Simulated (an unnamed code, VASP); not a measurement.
# Cross-check of Si27C26 (V_C) between VASP and the unnamed code, part 2 of 2

Wanted: the spread between two codes on one cell, functional and k mesh. Of the first pair: The structure shown is the start of the unnamed-code relaxation below; VASP solves that cell, so the two are compared at the walk's first step.

VASP 6.6.1 and the unnamed code.

So far: Starting point; the unnamed code: relaxation, r2SCAN.

## (3) VASP: single point, r2SCAN, start cell, pair 1

Level of this step: r2SCAN; plane waves and PAW (Si, C) (VASP).

The same cell, functional and mesh now go to VASP, with its own data sets.

Lines of VASP's logs that name or quote its potential files are left out.

Contents of INCAR:

```
SYSTEM = Si27C26
PREC = Accurate
ENCUT = 580
EDIFF = 1E-06
NELM = 120
ISMEAR = 0
SIGMA = 0.01
LREAL = Auto
ALGO = Normal
METAGGA = R2SCAN
LASPH = .TRUE.
NELECT = 214
NBANDS = 144
LORBIT = 11
LWAVE = .FALSE.
LCHARG = .FALSE.
ISIF = 2
ISYM = 0
GGA_COMPAT = .FALSE.
EFERMI = MIDGAP
LMIXTAU = .TRUE.
KPAR = 4
```

Contents of POSCAR:

```
Si27C26
1.0
    0.0000000000      6.7309353901      6.7309353901
    6.7309353901      0.0000000000      6.7309353901
    6.7309353901      6.7309353901      0.0000000000
Si C
27 26
Direct
    0.9949989863      0.0003315290      0.0054297802
    0.0006113563      0.0044039941      0.3274467622
    0.9977934716      0.0063998534      0.6651002781
    0.9960388864      0.3350260951      0.0052604873
    0.0035856829      0.3291024013      0.3301763977
    0.9964886010      0.3323353844      0.6649408649
    0.9981663024      0.6678127540      0.0053572792
    0.9969882344      0.6699666151      0.3373832712
    0.9945212667      0.6658732762      0.6682430805
    0.3320380260      0.9957547505      0.9995976042
    0.3335361090      0.0056859853      0.3320427059
    0.3288103914      0.0055288749      0.6648128738
    0.3297033579      0.3359371126      0.9963479073
    0.3381295270      0.3308152390      0.3356031323
    0.3392003292      0.3337071848      0.6643028407
    0.3384657359      0.6685739409      0.9960197211
    0.3323010652      0.6725769507      0.3289856271
    0.3368233193      0.6686345566      0.6674186780
    0.6719902566      0.0016306797      0.9965067262
    0.6703319433      0.0037254852      0.3301655522
    0.6633254877      0.9978104083      0.6659731137
    0.6702534995      0.3288250253      0.0037445018
    0.6654566179      0.3317104341      0.3298985017
    0.6714002197      0.3314710914      0.6616825511
    0.6674591628      0.6617708003      0.0053806043
    0.6658891729      0.6687759931      0.3376292994
    0.6677386187      0.6721201791      0.6646287983
    0.0769750369      0.0861617244      0.0856094980
    0.0829596434      0.0776627571      0.4181690711
    0.0861661814      0.0790557284      0.7544516038
    0.0831752153      0.4108027844      0.0851957368
    0.0882779236      0.4188405974      0.4136860390
    0.0779772750      0.4151087238      0.7531699097
    0.0800117619      0.7499119673      0.0894158041
    0.0800522466      0.7538747894      0.4201924898
    0.0830210019      0.7557940621      0.7490600797
    0.4213415871      0.0857442490      0.0786927773
    0.4108088014      0.0877908442      0.4174569116
    0.4107561341      0.0876928637      0.7509139083
    0.4204202441      0.4106407713      0.0855179060
    0.4112110486      0.4207141855      0.7486986144
    0.4156244025      0.7562124289      0.0797152207
    0.4204076902      0.7523617011      0.4165296259
    0.4105786700      0.7503748301      0.7519460828
    0.7509835123      0.0831463188      0.0777455836
    0.7442654267      0.0879013786      0.4166384518
    0.7456942028      0.0854877467      0.7472231137
    0.7463268044      0.4139767118      0.0838496386
    0.7515530468      0.4213528783      0.4111652898
    0.7483755538      0.4230764871      0.7476591600
    0.7479455244      0.7520601085      0.0881635264
    0.7528588088      0.7529281900      0.4170662527
    0.7486721693      0.7545606525      0.7520844736
```

Contents of KPOINTS:

```
Points of the shifted mesh
8
Reciprocal
 0.2500000000  0.2500000000  0.2500000000 1
 0.2500000000  0.2500000000  0.7500000000 1
 0.2500000000  0.7500000000  0.2500000000 1
 0.2500000000  0.7500000000  0.7500000000 1
 0.7500000000  0.2500000000  0.2500000000 1
 0.7500000000  0.2500000000  0.7500000000 1
 0.7500000000  0.7500000000  0.2500000000 1
 0.7500000000  0.7500000000  0.7500000000 1
```

The projector-augmented-wave data sets are Si and C (PBE family, release 64).

Launch:

```sh
mpirun -np 8 vasp_std
```

Numbers of over 12 decimals in the logs are rounded to 6 here.

Output:

```text
[banner, memory and clock lines left out]
running    8 mpi-ranks, on    1 nodes
[...]
|                                                                             |
|           W    W    AA    RRRRR   N    N  II  N    N   GGGG   !!!           |
|           W    W   A  A   R    R  NN   N  II  NN   N  G    G  !!!           |
|           W    W  A    A  R    R  N N  N  II  N N  N  G       !!!           |
|           W WW W  AAAAAA  RRRRR   N  N N  II  N  N N  G  GGG   !            |
|           WW  WW  A    A  R   R   N   NN  II  N   NN  G    G                |
|           W    W  A    A  R    R  N    N  II  N    N   GGGG   !!!           |
|                                                                             |
|     For optimal performance we recommend to set                             |
|       NCORE = 2 up to number-of-cores-per-socket                            |
|     NCORE specifies how many cores store one orbital (NPAR=cpu/NCORE).      |
|     This setting can greatly improve the performance of VASP for DFT.       |
[...]
DAV:   5    -0.561140809364E+03   -0.56989E-01   -0.56898E-01  2800   0.175E+00BRMIX: very serious problems
 the old and the new charge density differ
 old charge density:   212.00000 new  214.00000
BRMIX: very serious problems
 the old and the new charge density differ
 old charge density:   212.00000 new  214.00000
BRMIX: very serious problems
 the old and the new charge density differ
 old charge density:   212.00000 new  214.00000
BRMIX: very serious problems
 the old and the new charge density differ
 old charge density:   212.00000 new  214.00000
    0.423E+01
DAV:   6    -0.504721946269E+03    0.56419E+02   -0.14380E+02  2624   0.229E+01    0.236E+01
DAV:   7    -0.479875495250E+03    0.24846E+02   -0.10194E+01  2640   0.789E+00    0.104E+01
DAV:   8    -0.482152985953E+03   -0.22775E+01   -0.12025E+01  2640   0.833E+00    0.536E+00
DAV:   9    -0.483469542474E+03   -0.13166E+01   -0.21402E+00  2616   0.458E+00    0.263E+00
[...]
DAV:  17    -0.484498653560E+03   -0.58373E-03   -0.22620E-04  2456   0.520E-02    0.143E-02
DAV:  18    -0.484498725028E+03   -0.71468E-04   -0.39510E-05  2800   0.179E-02    0.865E-03
DAV:  19    -0.484498725995E+03   -0.96669E-06   -0.14881E-06  1672   0.409E-03
   1 F= -.48449873E+03 E0= -.48449869E+03  d E =-.750857E-04
```

OUTCAR, selected parts (step 3):

```text
  Total      -39.9196008    -39.2195732    -38.7343983      0.4796651     -4.2318331      1.7508160
  in kB     -104.8674025   -103.0284544   -101.7539168      1.2600635    -11.1168782      4.5993327
  external PRESSURE =    -103.2165912 kB  Pullay stress =       0.0000000 kB

 POSITION                                       TOTAL-FORCE (eV/Angst)
 -----------------------------------------------------------------------------------
      0.03878      6.73382      6.69951        -0.878913      0.168092      0.432777
      2.23367      2.20814      0.03376         0.523243      0.711416     -0.976180
      4.51982     11.19283      6.75916        -0.617646      0.538443     -0.807555
      2.29045      6.73968      8.95931        -1.007074     -0.586593      0.119629
      4.43756      2.24653      2.23930         0.839033      0.237759      0.141429
      6.71260     11.18297      8.94423         0.282682      0.693103      0.821236
      4.53106      6.75465     11.21360        -0.594939     -0.404377      0.203415
      6.78041      8.98157     11.22017        -0.824795      0.635419      0.357875
      8.97985     11.19196     11.17601         0.203511      1.005380      0.983700
     13.43059      8.96315      8.93729         0.871966     -0.180968      1.162021
      2.27323      4.47997      2.28328        -0.797714      0.036149     -0.455778
      4.51203      6.68801      2.25042        -0.209726      0.587752      0.073227
      8.96752      8.92557      4.48038        -0.212046      0.882232      0.386114
      4.48562      4.53485      4.50262         0.259850     -0.371939      0.573151
[...]
-----------------------------------------------------------------------------------
    total drift:                                0.008044     -0.003368     -0.003341

  FREE ENERGIE OF THE ION-ELECTRON SYSTEM (eV)
  ---------------------------------------------------
  free  energy   TOTEN  =      -484.4987259947 eV

  energy  without entropy=     -484.4986509090  energy(sigma->0) =     -484.49868845

[... 3 further parts left out ...]
[key lines of the parts left out:]
E-fermi :   9.3336
```

The run ends at a pressure of -10.32 GPa, with forces up to 1.7 eV/Å.

## (4) Differences

Known differences besides the potentials themselves: VASP keeps PBE cores, the unnamed code makes them for the functional; fixed occupations in the unnamed code, narrow Gaussian smearing in VASP; the cutoff is 500 eV in the unnamed code and 580 eV in VASP (PREC = Accurate, projectors in real space). Total energies have different zeros and are not compared.

Forces on 10 of the 53 atoms, those with the largest forces and the largest differences (eV/Å; atoms numbered as in POSCAR):

| atom | unnamed code x, y, z | VASP x, y, z |
| --- | --- | --- |
| Si9 | 0.215, 0.949, 1.030 | 0.204, 1.005, 0.984 |
| Si10 | 1.159, -0.150, 1.111 | 0.872, -0.181, 1.162 |
| Si16 | 0.242, 0.237, -1.399 | 0.293, 0.321, -1.311 |
| Si17 | 0.492, 0.392, -0.085 | 0.044, 0.556, 0.094 |
| Si18 | -0.323, -1.219, -0.903 | -0.389, -1.191, -0.892 |
| Si22 | -0.142, -1.594, -0.178 | -0.102, -1.620, -0.172 |
| Si23 | 1.030, 0.089, -0.045 | 1.306, -0.135, -0.065 |
| C30 | 0.563, -1.258, -0.200 | 0.558, -1.318, -0.206 |
| C39 | -0.914, 0.626, -0.120 | -0.741, 0.778, -0.376 |
| C44 | 0.090, 0.677, 1.614 | 0.072, 0.656, 1.599 |

The forces differ by 81 meV/Å r.m.s., which is 13.4 % of the r.m.s. force of 0.605 eV/Å (both taken over all components). The cell carries a charge of -2 e against a uniform background, so its pressure also hangs on how the neutralising background is counted, and in a defect's cell a gap may be the spacing between its levels.

## (5) the unnamed code: relaxation, r2SCAN

This run makes the geometry at which the two programs are then compared.

The structure compared here is the end of the unnamed-code relaxation.

This is the run of step 2 again, met here at its other cell.

## (6) VASP: single point, r2SCAN, relaxed atoms in a fixed cell, pair 2

The same cell, functional and mesh now go to VASP, with its own data sets.

INCAR is that of step 3.

Contents of POSCAR:

```
Si27C26
1.0
    0.0000000000      6.7309353900      6.7309353900
    6.7309353900      0.0000000000      6.7309353900
    6.7309353900      6.7309353900      0.0000000000
Si C
27 26
Direct
    0.9996875610      0.0015442219      0.9996359343
    0.9994201901      0.0013068521      0.3318630237
    0.9994286386      0.0013792735      0.6663209075
    0.0024513888      0.3368980446      0.9922901040
    0.9994773369      0.3359983793      0.3317718450
    0.9967534468      0.3372151085      0.6685857663
    0.9996495383      0.6675909167      0.9996529198
    0.9979868022      0.6671277055      0.3362513284
    0.9965862308      0.6660543115      0.6686916112
    0.3349358394      0.0044063724      0.9922495717
    0.3339997536      0.0014409122      0.3317958856
    0.3352396295      0.9986456294      0.6686128448
    0.3348922802      0.3368633894      0.9922242492
    0.3236460935      0.3253000151      0.3525418983
    0.3689437491      0.3700438013      0.5594908133
    0.3322705521      0.6648418415      0.0062896564
    0.3233355144      0.6669714286      0.3527371634
    0.3350629442      0.6660654652      0.6685636121
    0.6656455787      0.0015879777      0.9996299126
    0.6653828616      0.9996404148      0.3362579935
    0.6640576750      0.9987284979      0.6685477990
    0.6629784773      0.3342110904      0.0062413433
    0.6652410834      0.3250472189      0.3526015949
    0.6639692185      0.3370437634      0.6684219103
    0.6630512391      0.6647966289      0.0062542755
    0.6652855396      0.6671616722      0.3362137836
    0.6639874431      0.6659018194      0.6724969991
    0.0839086073      0.0858354713      0.0803266465
    0.0831755821      0.0851932765      0.4151320593
    0.0826316041      0.0845636213      0.7500371570
    0.0839537970      0.4184210417      0.0803542677
    0.0754889600      0.4177947866      0.4181536927
    0.0757715624      0.4243213632      0.7442602419
    0.0814454873      0.7507537202      0.0855350067
    0.0753481373      0.7573165543      0.4182259951
    0.0825255290      0.7513986730      0.7501011545
    0.4165120723      0.0858734764      0.0803637190
    0.4159631140      0.0771927893      0.4181859638
    0.4221207580      0.0783257469      0.7439885803
    0.4137281911      0.4155794768      0.0909843905
    0.4220633323      0.4241585559      0.7437030986
    0.4136849578      0.7479345866      0.0911332903
    0.4156021023      0.7574139884      0.4182232578
    0.4140831781      0.7494181713      0.7554212903
    0.7488698207      0.0833024040      0.0855184903
    0.7555164158      0.0771474734      0.4181113666
    0.7493602717      0.0845088305      0.7500474200
    0.7461254668      0.4154628174      0.0912255024
    0.7554108527      0.4176038780      0.4180769864
    0.7474530194      0.4159692056      0.7552958852
    0.7488220009      0.7507445566      0.0855508817
    0.7481037852      0.7498863874      0.4205418925
    0.7474509121      0.7496084427      0.7553624518
```

KPOINTS is that of step 3.

Launch:

```sh
mpirun -np 8 vasp_std
```

Output:

```text
[banner, memory and clock lines left out]
running    8 mpi-ranks, on    1 nodes
[...]
[... a notice as in an earlier step ...]

 [... a notice as in an earlier step ...]

 LDA part: xc-table for (None), standard interpolation
 POSCAR, INCAR and KPOINTS ok, starting setup
[...]
entering main loop
       N       E                     dE             d eps       ncg     rms          rms(c)
DAV:   1     0.600344579736E+03    0.60034E+03   -0.10572E+05  2304   0.150E+03
DAV:   2    -0.478734133697E+03   -0.10791E+04   -0.10222E+04  2816   0.246E+02
DAV:   3    -0.560614512984E+03   -0.81880E+02   -0.80917E+02  2768   0.628E+01
DAV:   4    -0.562775538115E+03   -0.21610E+01   -0.21502E+01  2848   0.110E+01
DAV:   5    -0.562835884652E+03   -0.60347E-01   -0.60255E-01  2792   0.180E+00BRMIX: very serious problems
 the old and the new charge density differ
 old charge density:   212.00000 new  214.00000
BRMIX: very serious problems
 the old and the new charge density differ
 old charge density:   212.00000 new  214.00000
BRMIX: very serious problems
 the old and the new charge density differ
 old charge density:   212.00000 new  214.00000
BRMIX: very serious problems
 the old and the new charge density differ
 old charge density:   212.00000 new  214.00000
    0.425E+01
DAV:   6    -0.506192884654E+03    0.56643E+02   -0.14567E+02  2632   0.231E+01    0.237E+01
DAV:   7    -0.481397237984E+03    0.24796E+02   -0.99359E+00  2600   0.804E+00    0.105E+01
DAV:   8    -0.484039821040E+03   -0.26426E+01   -0.10440E+01  2640   0.829E+00    0.531E+00
DAV:   9    -0.485362926477E+03   -0.13231E+01   -0.29259E+00  2544   0.536E+00    0.146E+00
[...]
DAV:  23    -0.486120343614E+03    0.24964E-05   -0.17653E-06  1592   0.315E-03    0.385E-02
DAV:  24    -0.486120345269E+03   -0.16553E-05   -0.37617E-07  1344   0.220E-03    0.354E-02
DAV:  25    -0.486120345419E+03   -0.14995E-06   -0.62753E-06  2464   0.534E-03
   1 F= -.48612035E+03 E0= -.48612035E+03  d E =0.000000E+00
```

From OUTCAR (step 6):

```text
  Total      -40.1509354    -40.2363474    -40.3179714    -11.6475431     10.7736170     10.7158465
  in kB     -105.4751104   -105.6994848   -105.9139082    -30.5976905     28.3019169     28.1501560
  external PRESSURE =    -105.6961678 kB  Pullay stress =       0.0000000 kB

 POSITION                                       TOTAL-FORCE (eV/Angst)
 -----------------------------------------------------------------------------------
      6.73888     13.45732      6.73923         0.009163     -0.001197      0.003320
      2.24254      8.96078      6.73583        -0.007650      0.004873     -0.000942
      4.49425     11.21205      6.73637         0.000958     -0.005743      0.004358
      8.94668      6.69554      2.28414        -0.007336      0.006098      0.000472
      4.49472      8.96055      8.98900         0.010656      0.006157      0.004355
      6.76998     11.20929      8.97886         0.000786     -0.007255     -0.009677
     11.22211     13.45718     11.22209         0.003580      0.005484     -0.008555
      6.75368      8.98067     11.20778         0.000483     -0.004097     -0.006084
      8.98409     11.20888     11.19113        -0.000331     -0.008783      0.003034
      6.70843      8.93320      2.28409         0.014315      0.003392      0.002389
      2.24300      4.48143      2.25783        -0.001380      0.011933      0.004051
     11.22221      6.75687      8.97830        -0.004056     -0.009209      0.001857
      8.94600      8.93274      4.52154        -0.005583      0.000996     -0.005219
      4.56251      4.55138      4.36801        -0.000621     -0.004657      0.002635
[...]
-----------------------------------------------------------------------------------
    total drift:                               -0.002844      0.000624      0.016425

  FREE ENERGIE OF THE ION-ELECTRON SYSTEM (eV)
  ---------------------------------------------------
  free  energy   TOTEN  =      -486.1203454193 eV

  energy  without entropy=     -486.1203454193  energy(sigma->0) =     -486.12034542

[... 2 parts as in an earlier step ...]

[... 1 further part left out ...]
[key lines of the parts left out:]
E-fermi :   8.7719
```

The run ends at a pressure of -10.57 GPa, with forces up to 0.026 eV/Å.

## (7) Side by side

The two programs side by side:

| quantity | unnamed code | VASP | difference |
| --- | --- | --- | --- |
| gap on the k mesh (eV) | 0.531 | 0.535 | -0.003 |

The largest component of a force difference here is 7 meV/Å. A gap on the mesh is an upper bound, since the band edges may lie between its points. VASP's last cycles still show a density residual of 4e-03, so its state may not be settled. The cell carries a charge of -2 e against a uniform background, so its pressure also hangs on how the neutralising background is counted, and in a defect's cell a gap may be the spacing between its levels.

## (8) Results

| Quantity | Value |
| --- | --- |
| r.m.s. force difference (single point, r2SCAN, start cell, pair 1) | 13 % of the r.m.s. force |
| difference in gap on the k mesh (single point, r2SCAN, relaxed atoms in a fixed cell, pair 2) | -0.0034 eV |

**Reading.** The r.m.s. force difference is 13 % of the r.m.s. force (single point, r2SCAN, start cell, pair 1), beyond the 3 % picked in this series as the mark of a large difference. What causes the difference of the single point, r2SCAN, start cell, pair 1 pair stays open here. Such differences can come from data sets, numerical settings and the points named under the comparisons, not from the functional's error against experiment.

[Lines on the potential files, build, host, timing and source positions are cut from VASP's logs without a mark.]

[Logs are printed without paths, hosts, clocks, repeated set-up lines and the standing remarks that a program may print on its own settings, such as how far it seeks lower states.]

[Hosts, paths, dates, database ids (printed as entryN), source tags and the programs' standing remarks are cut or masked in the printed files.]

[VASP runs that did not converge can be left out without a line of their own.]
